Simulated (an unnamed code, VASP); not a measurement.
# Cross-check of GaAs between VASP and the unnamed code

One calculation is typed for both programs; each brings its own data sets. How far apart do they land? The cell is taken from a series of runs on this material, whose earlier steps may have relaxed, scaled, displaced or heated it; both programs get it as it stands.

Method: plane waves, with VASP 6.6.1 beside it; PBEsol, in the unnamed code.

## Step 1: Set-up

The cell holds 2 atoms: 1 Ga and 1 As. Cell: a = 4.031 Å, b = 4.001 Å, c = 24.900 Å, α = 90.0°, β = 90.0°, γ = 120.2°. Vacuum lies along c.

Coordinates:

```cif
data_structure
_symmetry_space_group_name_H-M 'P 1'
_symmetry_Int_Tables_number 1
_cell_length_a 4.0308
_cell_length_b 4.0009
_cell_length_c 24.9000
_cell_angle_alpha 90.000
_cell_angle_beta 90.000
_cell_angle_gamma 120.247
_cell_volume 346.89
loop_
_atom_site_label
_atom_site_type_symbol
_atom_site_fract_x
_atom_site_fract_y
_atom_site_fract_z
_atom_site_occupancy
Ga1 Ga 0.33279 0.66557 0.41261 1
As2 As 0.66721 0.33443 0.39060 1
```

## Step 2: unnamed code: zone-centre phonons, PBEsol, pair 1

The unnamed code runs on its PAW soft_1 files.

Second derivatives magnify differences that forces hide, and they need a tight electronic threshold.

input.yaml

```yaml
crystal:
  lattice:
    - [4.0308189684, 0.0, 0.0]
    - [-2.0154094842, 3.4562293313, 0.0]
    - [0.0, 0.0, 24.9]
  atoms:
    - { symbol: Ga, position: [0.3327861828, 0.6655723655, 0.4126112173] }
    - { symbol: As, position: [0.6672138172, 0.3344276345, 0.3906016341] }
  periodic: [true, true, false]
kpoints:
  mp_grid: { grid: [9, 9, 1] }
hamiltonian:
  xc: pbesol
  pseudopotentials: { kind: paw, paw: { folder: soft_1 }, xc_functional: pbe }
scf:
  occupations: { method: fixed }
output:
  eigenvalues: true
phonons:
  method: dfpt
```

Launch:

```console
$ dft run input.yaml --threads 4 --pin off --max-ram 16384MiB --backend cpu --events-out ev --progress --plain --runs-dir out
```

Numbers of over 12 decimals in the logs are rounded to 6 here.

The log of the run:

```text
zone centre: on kpoints.mp_grid the ground state, and the responses unless they are solved on pairs of k-points, stand on 25 of the mesh's 81 k-points, reduced under 2 symmetry operations, with k and −k counted as one. Each operation leaves every solved displacement unchanged or reverses it
Engine: dft, aarch64-unknown-linux-gnu
Pseudopotentials: kind: paw
Pseudopotential: Ga, paw, valence charge 13, recommended cutoff 420 eV (normal), soft_1/Ga.paw
Pseudopotential: As, paw, valence charge 15, recommended cutoff 420 eV (normal), soft_1/As.paw
Functional definition: PBEsol
  exchange = pbesol_x
  correlation = pbesol_c
Crystal: 2 atoms, lattice volume = 346.893 Å³
Basis set: ecut = 420 eV, 6827 PW (Γ), exchange–correlation on 54×54×360 points (8 copies of the dense FFT grid, shifted against one another)
Bands: 18, of which v1, the nominal top of the filled ones, is band 14 counted from 1 (13 counted from 0)
Symmetry: 2 space group operations
k-points: 25 of 81 (time reversal used)
Non-local potential: Ga, projectors of the file, l = 0: 2, l = 1: 2, l = 2: 3, l = 3: 1
Non-local potential: As, projectors of the file, l = 0: 2, l = 1: 2, l = 2: 3, l = 3: 1
PAW form: soft (Blöchl's): semilocal exchange-correlation on the pseudo side does not see the compensation charge
PAW frozen core: Ga, regenerated for the run's functional, and the local potential with it (the file was generated under x = pbe(κ = 0.804, μ = 0.219515), c = pbe(β = 0.066725))
PAW frozen core: As, regenerated for the run's functional, and the local potential with it (the file was generated under x = pbe(κ = 0.804, μ = 0.219515), c = pbe(β = 0.066725))
PAW one-centre angular grid: Ga, 590 points (default); XC on 64 Gauss nodes
PAW one-centre angular grid: As, 590 points (default); XC on 64 Gauss nodes
Initial density: superposition of atomic densities (neutral atoms: chi_scale 0, normalization atom)
Initial wavefunctions: pseudopotential atomic-orbital guess
Functional: x = pbesol(κ = 0.804, μ = 0.123457), c = pbesol(β = 0.046)
SCF iter   1: F=—  HF=-8556.200188 eV  |F-HF|=—  |Δ(HF+E_count)|=         —  Δρ=1.43e-2  dr2=1.18e0  ethr=3.10e-3  ⟨swp⟩=5.6  Hψ=2208  notcnv=0  defer=47
preconditioner: auto → none  [insulator: Δε(μ)=1.267 eV  Ē_g=14.352 eV  n_scr=14 (ndim 8)  ℏωp=8.5 eV  f_vac=0.792  ε∞_Penn≈1.3]
SCF iter   2: F=—  HF=-8556.046539 eV  |F-HF|=—  |Δ(HF+E_count)|=   1.54e-1  Δρ=8.26e-3  dr2=8.29e-1  ethr=3.10e-3  ⟨swp⟩=4.5  Hψ=1129  notcnv=0  defer=49
SCF iter   3: F=—  HF=-8555.926744 eV  |F-HF|=—  |Δ(HF+E_count)|=   1.20e-1  Δρ=5.06e-3  dr2=2.07e-1  ethr=2.96e-3  ⟨swp⟩=3.8  Hψ=867  notcnv=0  defer=48
SCF iter   4: F=—  HF=-8555.895719 eV  |F-HF|=—  |Δ(HF+E_count)|=   3.10e-2  Δρ=2.15e-3  dr2=2.06e-2  ethr=7.38e-4  ⟨swp⟩=3.0  Hψ=731  notcnv=0  defer=50
SCF iter   5: F=—  HF=-8555.891850 eV  |F-HF|=—  |Δ(HF+E_count)|=   3.87e-3  Δρ=6.19e-4  dr2=7.73e-4  ethr=7.37e-5  ⟨swp⟩=3.3  Hψ=802  notcnv=0  defer=50
SCF iter   6: F=—  HF=-8555.891999 eV  |F-HF|=—  |Δ(HF+E_count)|=   1.49e-4  Δρ=1.41e-4  dr2=2.33e-5  ethr=2.76e-6  ⟨swp⟩=2.6  Hψ=935  notcnv=0  defer=50
SCF iter   7: F=—  HF=-8555.892010 eV  |F-HF|=—  |Δ(HF+E_count)|=   1.13e-5  Δρ=4.02e-5  dr2=2.58e-6  ethr=8.33e-8  ⟨swp⟩=2.4  Hψ=839  notcnv=0  defer=50
SCF iter   8: F=—  HF=-8555.892015 eV  |F-HF|=—  |Δ(HF+E_count)|=   4.52e-6  Δρ=5.01e-6  dr2=5.82e-8  ethr=9.21e-9  ⟨swp⟩=3.0  Hψ=937  notcnv=0  defer=49
SCF iter   9: F=—  HF=-8555.892015 eV  |F-HF|=—  |Δ(HF+E_count)|=   4.21e-8  Δρ=1.45e-6  dr2=6.26e-9  ethr=2.08e-10  ⟨swp⟩=2.5  Hψ=885  notcnv=0  defer=49
SCF iter  10: F=—  HF=-8555.892015 eV  |F-HF|=—  |Δ(HF+E_count)|=   4.40e-9  Δρ=3.08e-7  dr2=2.09e-10  ethr=2.24e-11  ⟨swp⟩=2.7  Hψ=850  notcnv=0  defer=49
SCF iter  11: F=-8555.892015 eV  HF=-8555.892015 eV  |F-HF|=1.09e-11  |Δ(HF+E_count)|=  9.09e-12  Δρ=5.47e-8  dr2=1.49e-11  ethr=1.00e-12  ⟨swp⟩=18.4  Hψ=3977  notcnv=0
SCF 1 converged in 11 iterations: F = -8555.892015 eV  dr2 = 1.49e-11
  greatest PAW one-centre occupation: 0.999 electrons in one spin orbital (limit 2), on the As atom at site 1 (counted from 0), in its partial waves of l = 2
DFPT response loops at Γ: preconditioner auto → none (the input reference at scf.mixing.eps_inf says where Resta's filter doesn't serve); β = 0.50; Broyden in place of MSR1
SCF converged after 11 iterations
Free energy (F): -8555.892015 eV
Harris-Foulkes:  -8555.892015 eV  (|F-HF|=1.09e-11)
Internal energy: -8555.892015 eV  (E = F + TS)
E sigma→0 (E₀):  -8555.892015 eV
Fermi energy:    -5.258231 eV
--- Per-component energies (eV) ---
  E_band       = -672.055218
  E_kinetic    = 207.965501
  E_local      = -31986.481416  (includes V_loc(G=0)·N_el)
  E_nonlocal   = -485.589475
  E_hartree    = 16118.087572
  E_xc         = -131.670362
  E_vxc        = -128.108060  (∫ρ·V_xc dr)
  E_paw        = -3920.819355  (= ΣΔE_a)
  E_vpaw       = -516.016419  (= ΣTr[D̂ρ^β])
  E_aug_tail   = -0.000207  (compensation charges beyond the density's cutoff)
  E_ewald      = 11640.786319
  E_core_change = 1.829409  (= ΣΔE_core)
  E_smearing   = -0.000000  (= −TS)
  E_closure    = 0.000000  (closes the sum)
  Σ components = -8555.892015   (vs F -8555.892015, Δ=0.00e0)
--- Band table (eV; the first three rows and the last of 25) ---
  k-point 0: bands = [... 10 lower, -16.5076, -7.7437, -5.4635, -5.3821, -4.1152, -1.7187 (-1.7188°), -0.2774, -0.2287]
  k-point 1: bands = [... 10 lower, -16.3887, -7.8193, -6.4734, -5.7054, -3.0988, -1.5992 (-1.5993°), -0.3890, -0.0287]
  k-point 2: bands = [... 10 lower, -16.0464, -8.8180, -6.8101, -6.2043, -2.7062, -1.6070 (-1.6070°), 0.0522, 0.4136]
  k-point 24: bands = [... 10 lower, -15.3086, -10.5526, -7.6893, -6.0147, -2.6750, -0.2622 (-0.2622°), 0.2085, 1.1154]
  ° read free of the cell's end (the report's vacuum.weakly_bound_levels)
--- Phonons (Γ-DFPT): 6 representative perturbations + reference, on 25 of 81 k-points (Σ response iterations 20) ---
  k mesh reduced under 2 symmetry operations, with k and −k counted as one. Each operation leaves every solved displacement unchanged or reverses it
  ASR residual: 1.262e-4 → 0.000e0 eV/Å²; symmetrization residual: 1.689e-5 eV/Å²
  ASR residual per site (eV/Å²): 1.14e-4 1.26e-4
  Γ frequencies (cm⁻¹): 0.00 0.00 0.00 137.36 288.49 289.90
  non-analytic LO–TO correction: not included (Born effective charges unavailable; polar crystals: no LO–TO splitting at Γ)
```

Wall time 32 s (4 threads of Arm Neoverse V1, shared host); peak memory 1.1 GiB.

(Part 1 of 3 ends here.)

[Lines on the potential files, build, host, timing and source positions are cut from VASP's logs without a mark.]

[Logs are printed without paths, hosts, clocks, repeated set-up lines and the standing remarks that a program may print on its own settings, such as how far it seeks lower states.]

[Hosts, paths, dates, database ids (printed as entryN), source tags and the programs' standing remarks are cut or masked in the printed files.]

[VASP runs that did not converge can be left out without a line of their own.]
